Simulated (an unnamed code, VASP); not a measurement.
# NaTaCl3 in two plane-wave programs, part 2 of 2

Aim: how closely do two programs agree when they are given the same cell, functional and k mesh? The cell is generated by rule, not measured, and may not be a known phase. The cell is taken from a series of runs on this material, whose earlier steps may have relaxed, scaled, displaced or heated it; both programs get it as it stands.

VASP 6.6.1 and the unnamed code.

So far: The structure; the unnamed code: relaxation of cell and atoms, PBEsol; VASP: relaxation of cell and atoms, PBEsol.

**3. VASP: relaxation of cell and atoms, PBEsol (continued)**

Level of this step: VASP Kohn-Sham DFT of a periodic cell, PBEsol, VASP PAW PBE potentials, recommended; plane waves and PAW (Na_pv, Ta_pv, Cl); invented cell (VASP).

Numbers of over 12 decimals in the logs are rounded to 6 here.

From OUTCAR (step 3):

```text
 ion  position               nearest neighbor table
   1  0.000  0.000  0.000-
   2  0.500  0.500  0.500-   3 2.68   4 2.68   5 2.68   3 2.68   4 2.68   5 2.68
   3  0.500  0.500  0.000-   2 2.68   2 2.68
   4  0.500  0.000  0.500-   2 2.68   2 2.68
   5  0.000  0.500  0.500-   2 2.68   2 2.68

----------------------------------------------------------------------------------------

  volume of cell :     154.4911

  direct lattice vectors                    reciprocal lattice vectors
     5.365800000  0.000000000  0.000000000     0.186365500  0.000000000  0.000000000
     0.000000000  5.365800000  0.000000000     0.000000000  0.186365500  0.000000000
     0.000000000  0.000000000  5.365800000     0.000000000  0.000000000  0.186365500

 Following reciprocal coordinates:
            Coordinates               Weight
  0.000000  0.000000  0.000000      1.000000
  0.250000  0.000000  0.000000      6.000000
  0.500000  0.000000  0.000000      3.000000
  0.250000  0.250000  0.000000     12.000000
  0.500000  0.250000  0.000000     12.000000
  0.500000  0.500000  0.000000      3.000000
  0.250000  0.250000  0.250000      8.000000
  0.500000  0.250000  0.250000     12.000000
  0.500000  0.500000  0.250000      6.000000
  0.500000  0.500000  0.500000      1.000000
   k-points           NKPTS =     10   k-points in BZ     NKDIM =     10   number of bands    NBANDS=     23
   number of dos      NEDOS =    301   number of ions     NIONS =      5
   total plane-waves  NPLWV = 110592
   dimension x,y,z NGX =    48 NGY =   48 NGZ =   48
   dimension x,y,z NGXF=    96 NGYF=   96 NGZF=   96
   ions per type =               1   1   3
   NGX,Y,Z   is equivalent  to a cutoff of  14.87, 14.87, 14.87 a.u.
   NGXF,Y,Z  is equivalent  to a cutoff of  29.74, 29.74, 29.74 a.u.
 SYSTEM =  unknown system
[...]
5     -21.5060      2.00000
      6     -21.5060      2.00000
      7     -13.6017      2.00000
      8     -12.8918      2.00000
      9     -12.8515      2.00000
     10      -2.8968      2.00000
     11      -2.2346      2.00000
     12      -2.2346      2.00000
     13      -1.0505      2.00000
     14      -0.9202      2.00000
     15      -0.9202      2.00000
     16      -0.6418      2.00000
     17      -0.2699      2.00000
     18      -0.2699      2.00000
     19       3.4879      2.00000
     20       4.3909      2.00000
     21       4.3909      2.00000
     22       5.4751      0.00000
     23       5.6340      0.00000

 k-point     3 :       0.5000    0.0000    0.0000
  band No.  band energies     occupation
      1     -30.6136      2.00000
      2     -30.5988      2.00000
      3     -30.5988      2.00000
      4     -21.5072      2.00000
      5     -21.5059      2.00000
      6     -21.5059      2.00000
      7     -13.4684      2.00000
      8     -12.8866      2.00000
      9     -12.7873      2.00000
     10      -3.5122      2.00000
     11      -2.0000      2.00000
     12      -2.0000      2.00000
     13      -1.5336      2.00000
     14      -1.4268      2.00000
     15      -1.4268      2.00000
     16      -0.7590      2.00000
     17      -0.2821      2.00000
     18      -0.2821      2.00000
     19       3.5272      2.00000
     20       5.4223      0.00000
     21       5.4223      0.00000
     22       5.6410      0.00000
     23       6.2330      0.00000

 k-point     4 :       0.2500    0.2500    0.0000
  band No.  band energies     occupation
      1     -30.6062      2.00000
      2     -30.6062      2.00000
      3     -30.5988      2.00000
      4     -21.5066      2.00000
      5     -21.5065      2.00000
      6     -21.5059      2.00000
      7     -13.4540      2.00000
      8     -12.8604      2.00000
      9     -12.8344      2.00000
     10      -3.1272      2.00000
     11      -2.5469      2.00000
     12      -2.1146      2.00000
     13      -1.9301      2.00000
     14      -1.0169      2.00000
     15      -0.8612      2.00000
     16      -0.8216      2.00000
     17      -0.6563      2.00000
     18      -0.1910      2.00000
     19       4.3684      2.00000
     20       4.4706      2.00000
     21       4.8923      1.99540
     22       5.8434      0.00000
     23       6.1789      0.00000

 k-point     5 :       0.5000    0.2500    0.0000
  band No.  band energies     occupation
      1     -30.6135      2.00000
      2     -30.6061      2.00000
      3     -30.5986      2.00000
      4     -21.5071      2.00000
      5     -21.5065      2.00000
      6     -21.5059      2.00000
      7     -13.3156      2.00000
      8     -12.8448      2.00000
      9     -12.7778      2.00000
     10      -3.6763      2.00000
     11      -2.5836      2.00000
     12      -2.4129      2.00000
     13      -1.8770      2.00000
     14      -1.4096      2.00000
     15      -1.1460      2.00000
     16      -0.8211      2.00000
     17      -0.7745      2.00000
     18      -0.0587      2.00000
     19       4.4485      2.00000
     20       5.4454      0.00000
     21       5.7635      0.00000
     22       5.8784      0.00000
     23       7.1234      0.00000

------------------------ aborting loop because EDIFF is reached ----------------------------------------

  FORCE on cell =-STRESS in cart. coord.  units (eV):
  Direction    XX          YY          ZZ          XY          YZ          ZX
  --------------------------------------------------------------------------------------
  augment     3.30680     3.30680     3.30680     0.00000     0.00000     0.00000
  -------------------------------------------------------------------------------------
  Total        0.0380902      0.0380902      0.0380902      0.0000000      0.0000000     -0.0000000
  in kB        0.5357962      0.5357962      0.5357962      0.0000000      0.0000000     -0.0000000
  external PRESSURE =       0.5357962 kB  Pullay stress =       0.0000000 kB

 VOLUME and BASIS-vectors are now :
 -----------------------------------------------------------------------------
  energy-cutoff  :      600.00
  volume of cell :      113.90
      direct lattice vectors                 reciprocal lattice vectors
     4.847392118  0.000000000 -0.000000000     0.206296494  0.000000000  0.000000000
    -0.000000000  4.847392118  0.000000000    -0.000000000  0.206296494 -0.000000000
    -0.000000000  0.000000000  4.847392118     0.000000000 -0.000000000  0.206296494

 POSITION                                       TOTAL-FORCE (eV/Angst)
 -----------------------------------------------------------------------------------
      0.00000      0.00000      0.00000        -0.000000     -0.000000      0.000000
      2.42370      2.42370      2.42370        -0.000000      0.000000      0.000000
      2.42370      2.42370     -0.00000         0.000000     -0.000000      0.000000
      2.42370      0.00000      2.42370        -0.000000     -0.000000      0.000000
     -0.00000      2.42370      2.42370         0.000000     -0.000000      0.000000
 -----------------------------------------------------------------------------------
    total drift:                                0.000000     -0.000000     -0.000000

  FREE ENERGIE OF THE ION-ELECTRON SYSTEM (eV)
  ---------------------------------------------------
  free  energy   TOTEN  =       -23.7411171624 eV

  energy  without entropy=      -23.7340579338  energy(sigma->0) =      -23.73758755

 reached required accuracy - stopping structural energy minimisation

[... 5 further parts left out ...]
```

**4. Differences**

Known differences besides the potentials themselves: the data sets hold 43 valence electrons in the unnamed code (on its default PAW (the set named soft_2) files) and 39 in VASP; the cutoff is 420 eV in the unnamed code and 600 eV in VASP; the unnamed code makes its cores anew for this functional, VASP keeps those of its PBE data sets; the unnamed code adds a Pulay correction to the stress that steers its cell, VASP none. Total energies have different zeros and are not compared.

Compared:

```
                                         quantity  unnamed   VASP  difference
                                      volume (Å³)  113.57  113.90     -0.29 %
edge a after relaxation, in the typed setting (Å)   4.843   4.847     -0.10 %
```

**5. Outcome**

```json
{
  "difference in volume (relaxation of cell and atoms, PBEsol)": "-0.29 %"
}
```

What this shows: The difference in volume is -0.29 % (relaxation of cell and atoms, PBEsol), within the 1.2 % picked in this series as the mark of a large difference, as far as the stopping tolerances let one tell. The data sets hold unlike numbers of valence electrons (43 in the unnamed code and 39 in VASP), so part of the differences may come from the potentials. How closely two codes agree says nothing of how well the functional describes the real material.

[Lines on the potential files, build, host, timing and source positions are cut from VASP's logs without a mark.]

[Logs are printed without paths, hosts, clocks, repeated set-up lines and the standing remarks that a program may print on its own settings, such as how far it seeks lower states.]

[Hosts, paths, dates, database ids (printed as entryN), source tags and the programs' standing remarks are cut or masked in the printed files.]

[VASP runs that did not converge can be left out without a line of their own.]
